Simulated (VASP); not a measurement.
Here is a VASP 6.6.1 calculation.

File INCAR:

```
PREC = Accurate
ENCUT = 600
EDIFF = 1E-7
ISMEAR = -1
SIGMA = 0.1
LREAL = F
LASPH = T
NELM = 60
ALGO = Normal
ISIF = 3
LWAVE = F
LCHARG = F
GGA = PE
IBRION = 2
NSW = 60
EDIFFG = -0.005
PSTRESS = 320.0
```

KPOINTS

```
regular mesh
0
Gamma
  7 7 11
```

Contents of POSCAR:

```
HfO2
1.0
    4.4865277691      0.0000000000      0.0000000000
    0.0000000000      4.4865277691      0.0000000000
    0.0000000000      0.0000000000      2.9611083276
Hf O
2 4
Direct
    0.0000000000      0.0000000000      0.0000000000
    0.5000000000      0.5000000000      0.5000000000
    0.3050000000      0.3050000000      0.0000000000
    0.6950000000      0.6950000000      0.0000000000
    0.8050000000      0.1950000000      0.5000000000
    0.1950000000      0.8050000000      0.5000000000
```

Potentials or basis: VASP PAW PBE potentials, release 64 (Hf_pv, O).

Run with:

```sh
$ cat potpaw_PBE.64/Hf_pv/POTCAR potpaw_PBE.64/O/POTCAR > POTCAR
$ mpirun -np 1 vasp_std > vasp.out
```

Predict the space group after relaxing (to 0.05 Å).

P4_2/mnm (No. 136).

Estimate the relaxed cell.

a = 4.637 Å, b = 4.637 Å, c = 3.147 Å, α = 90.00°, β = 90.00°, γ = 90.00°.

Step by step:
| step | energy change (eV) | largest force (eV/Å) | pressure (GPa) | volume (Å³) |
| --- | --- | --- | --- | --- |
| 1 | 0.0000 | 1.1991 | 90.93 | 59.60 |
| 2 | -0.6960 | 0.6975 | -33.32 | 96.84 |
| 3 | -3.2772 | 0.6331 | 24.89 | 69.12 |
| 4 | -3.0601 | 0.5121 | 31.22 | 67.84 |
| 5 | -3.0107 | 0.4858 | 32.52 | 67.58 |
| 6 | -3.1065 | 0.1862 | 30.80 | 68.01 |
| 7 | -3.0819 | 0.0270 | 31.33 | 67.87 |
| 8 | -3.0215 | 0.0249 | 32.74 | 67.56 |
| 9 | -3.0226 | 0.0240 | 32.71 | 67.56 |
| 10 | -3.0699 | 0.0350 | 31.24 | 67.80 |
| 11 | -3.0453 | 0.0037 | 32.02 | 67.67 |

Caveat: the cell is relaxed towards a set pressure, so the enthalpy falls and the energy may rise.

The PBE cell relaxation behind this (6 atoms in its input) took 4.9 min of wall time on one MPI rank of Intel Xeon 6975P-C (Granite Rapids). The host was shared with other jobs, which can slow a run.
